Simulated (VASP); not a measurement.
OSZICAR of a VASP run on Al3Sc:

File OSZICAR:
```
       N       E                     dE             d eps       ncg     rms          rms(c)
DAV:   1    -0.111377997848E+03   -0.11138E+03   -0.15835E-03  1692   0.166E-01    0.632E-02
DAV:   2    -0.111378769924E+03   -0.77208E-03   -0.10229E-02  1668   0.439E-01    0.111E-01
DAV:   3    -0.111377596023E+03    0.11739E-02   -0.39026E-03  1596   0.285E-01    0.138E-02
DAV:   4    -0.111377611986E+03   -0.15963E-04   -0.19483E-04  1548   0.442E-02    0.545E-03
DAV:   5    -0.111377612530E+03   -0.54427E-06   -0.52747E-06  1092   0.998E-03
   1 F= -.11137761E+03 E0= -.11138165E+03  d E =0.121144E-01
```

Question: Which electronic solver shows in the log?

Answer: It is blocked Davidson (ALGO = Normal, or the opening steps of other solvers). The INCAR had ALGO = Normal.

Question: Can the final energy be trusted as converged?

Answer: The run converged. It stopped with EDIFF = 1E-6, NELM = 100 (PBE GGA, plane waves, VASP's PBE PAW potentials (set 64)). This is a static run with the atoms held fixed, so the convergence is that of the electrons and doesn't show that the geometry is relaxed.

The cell is a thin slab with vacuum, built from Al3Sc (L1_2): (111) face.
